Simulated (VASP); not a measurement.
# LiAlH4 (P4/mmm) in VASP: a run that goes wrong, beside a sound one

A flawed run on LiAlH4 and a sound one for comparison.

Program: VASP 6.6.1. These are calculated values, not measurements. Logs are shortened: lines on timing, memory, paths and dates and some standing lists are left out, and cuts for length are marked.

**1. The crystal as given**

Symmetry: P4/mmm, No. 123, tetragonal system. Conventional cell: a = 3.322 Å, b = 3.322 Å, c = 5.775 Å, α = 90.00°, β = 90.00°, γ = 90.00°. Around Li (site symmetry 4/mmm) lie 8 H at 2.61 Å. Al (site symmetry 4/mmm) has 6 H at 1.66 to 1.75 Å as nearest neighbours. H (site symmetry 4mm) has 1 Al at 1.75 Å as nearest neighbours. H (site symmetry mmm) has 2 Al at 1.66 Å as nearest neighbours.

The cell was built by a generator and needn't be a form met in nature.

**2. A run with an altered input**

INCAR

```
PREC = Accurate
ENCUT = 600
EDIFF = 1E-7
ISMEAR = -1
SIGMA = 0.05
LREAL = F
LASPH = T
NELM = 50
ALGO = Normal
ISIF = 3
LWAVE = F
LCHARG = F
GGA = CA
IBRION = 2
NSW = 30
EDIFFG = -0.01
ISPIN = 2
MAGMOM = 1.0 1.0 1.0 1.0 1.0
```

KPOINTS

```
regular mesh
0
Gamma
  6 6 4
```

POSCAR

```
LiAlH4
1.0
    3.3223000000      0.0000000000      0.0000000000
    0.0000000000      3.3223000000      0.0000000000
    0.0000000000      0.0000000000      5.7748300000
Li Al H
1 1 4
Direct
    0.5000000000      0.5000000000      0.5000000000
    0.0000000000      0.0000000000      0.0000000000
    0.0000000000      0.0000000000      0.6971800000
    0.5000000000      0.0000000000      0.0000000000
    0.0000000000      0.5000000000      0.0000000000
    0.0000000000      0.0000000000      0.3028200000
```

Potentials or basis: VASP PAW LDA potentials, release 64 (Li_sv, Al, H).

Launch:

```sh
$ cat potpaw_LDA.64/Li_sv/POTCAR potpaw_LDA.64/Al/POTCAR potpaw_LDA.64/H/POTCAR > POTCAR
$ mpirun -np 1 vasp_std > vasp.out
```

OUTCAR:

```text
PREC = Accurate
   ENCUT = 600
   EDIFF = 1E-7
   ISMEAR = -1
   LREAL = F
   LASPH = T
   NELM = 50
   ISIF = 3
   GGA = CA
   IBRION = 2
   NSW = 30
   EDIFFG = -0.01
   ISPIN = 2
```

On the terminal:

```text
POSCAR found type information on POSCAR LiAlH
 POSCAR found :  3 types and       6 ions
[... 17 lines left out ...]

1
```

stdout:

```text
POSCAR found type information on POSCAR LiAlH
 POSCAR found :  3 types and       6 ions
 -----------------------------------------------------------------------------
|                                                                             |
|     EEEEEEE  RRRRRR   RRRRRR   OOOOOOO  RRRRRR      ###     ###     ###     |
|     E        R     R  R     R  O     O  R     R     ###     ###     ###     |
|     E        R     R  R     R  O     O  R     R     ###     ###     ###     |
|     EEEEE    RRRRRR   RRRRRR   O     O  RRRRRR       #       #       #      |
|     E        R   R    R   R    O     O  R   R                               |
|     E        R    R   R    R   O     O  R    R      ###     ###     ###     |
|     EEEEEEE  R     R  R     R  OOOOOOO  R     R     ###     ###     ###     |
|                                                                             |
|     ERROR: You have set 5 value(s) for MAGMOM; however for                  |
|     spin-polarized calculations (ISPIN=2), MAGMOM has to be a list of       |
|     NIONS values. NIONS=6 in your calculation.                              |
|                                                                             |
|       ---->  I REFUSE TO CONTINUE WITH THIS SICK JOB ... BYE!!! <----       |
|                                                                             |
 -----------------------------------------------------------------------------

1
```

It took 0.6 s on 1 thread of Intel Xeon Platinum 8488C (Sapphire Rapids), shared host.

The input was rejected before any iteration. What is wrong with the input: wrong count of starting moments (ISPIN = 2; MAGMOM = 1.0 1.0 1.0 1.0 1.0).

**3. Relaxation of cell and atoms, LDA**

INCAR

```
PREC = Accurate ; ENCUT = 600
EDIFF = 1E-7 ; ISMEAR = -1
SIGMA = 0.05 ; LREAL = False
LASPH = True ; NELM = 100
ALGO = Normal ; ISIF = 3
LWAVE = False ; LCHARG = False
GGA = CA ; IBRION = 2
NSW = 60 ; EDIFFG = -0.01
```

KPOINTS is that of step 2.

POSCAR is that of step 2.

Potentials or basis: VASP PAW LDA potentials, release 64 (Li_sv, Al, H).

Launch:

```sh
$ cat potpaw_LDA.64/Li_sv/POTCAR potpaw_LDA.64/Al/POTCAR potpaw_LDA.64/H/POTCAR > POTCAR
$ mpirun -np 1 vasp_std > vasp.out
```

It took 40 s on 1 thread of Intel Xeon Platinum 8488C (Sapphire Rapids), shared host; peak memory 0.17 GiB.

The run converged. Its results:

```yaml
Free_energy: -20.2088 eV
Relaxed_volume: 10.14 Å³/atom
Relaxed_cell: a = 3.276 Å, b = 3.276 Å, c = 5.670 Å, α = 90.00°, β = 90.00°, γ = 90.00°
Space_group_after_relaxing_to_0.05_Å: P4/mmm (No. 123)
Energy_gained_by_relaxing: 2.4 meV/atom
Ionic_steps: 7
Pressure_after_relaxing: 0.0 GPa
Band_gap_on_the_k_mesh: 1.36 eV, direct
```

The path:
```csv
step,energy change (eV),largest force (eV/Å),pressure (GPa),volume (Å³)
1,0.0000,0.0257,-1.56,63.74
2,-0.0076,0.0658,-0.94,62.79
3,-0.0120,0.1252,0.02,61.44
4,-0.0135,0.0626,-0.02,61.29
5,-0.0139,0.0027,-0.06,61.15
6,-0.0143,0.0016,-0.03,61.05
7,-0.0146,0.0004,0.05,60.86
```

Final structure:
```cif
data_structure
_symmetry_space_group_name_H-M 'P 1'
_symmetry_Int_Tables_number 1
_cell_length_a 3.2761
_cell_length_b 3.2761
_cell_length_c 5.6700
_cell_angle_alpha 90.000
_cell_angle_beta 90.000
_cell_angle_gamma 90.000
_cell_volume 60.86
loop_
_atom_site_label
_atom_site_type_symbol
_atom_site_fract_x
_atom_site_fract_y
_atom_site_fract_z
_atom_site_occupancy
Li1 Li 0.50000 0.50000 0.50000 1
Al1 Al 0.00000 0.00000 0.00000 1
H1 H 0.00000 0.00000 0.69258 1
H2 H 0.50000 0.00000 0.00000 1
H3 H 0.00000 0.50000 0.00000 1
H4 H 0.00000 0.00000 0.30742 1
```

Levels at points of the mesh, in eV from the valence-band top:
| k point | band 2 | band 3 | band 4 | band 5 | band 6 | band 7 | band 8 | band 9 |
| --- | --- | --- | --- | --- | --- | --- | --- | --- |
| (0.00, 0.00, 0.00) | -9.45 | -3.94 | -3.40 | -0.93 | 5.33 | 5.33 | 5.49 | 7.48 |
| (0.50, 0.00, 0.00) | -7.19 | -5.50 | -2.57 | -2.23 | 2.74 | 3.00 | 5.25 | 7.26 |
| (0.50, 0.50, 0.00) | -4.54 | -4.54 | -4.13 | -1.56 | 2.78 | 2.85 | 3.49 | 3.49 |
| (0.00, 0.00, 0.50) | -9.30 | -5.56 | -0.92 | -0.79 | 4.08 | 5.60 | 5.60 | 6.94 |
| (0.50, 0.00, 0.50) | -6.91 | -5.48 | -4.37 | 0.00 | 1.36 | 5.17 | 5.44 | 7.37 |
| (0.50, 0.50, 0.50) | -4.50 | -4.50 | -3.32 | -3.02 | 2.45 | 2.45 | 2.72 | 5.14 |

Caveat: the cutoff is under 1.25 times the usual one of these potentials, so pressure, stress and relaxed cells hold a basis-set (Pulay) error. LDA gaps usually lie below the measured ones, often by a third to a half.
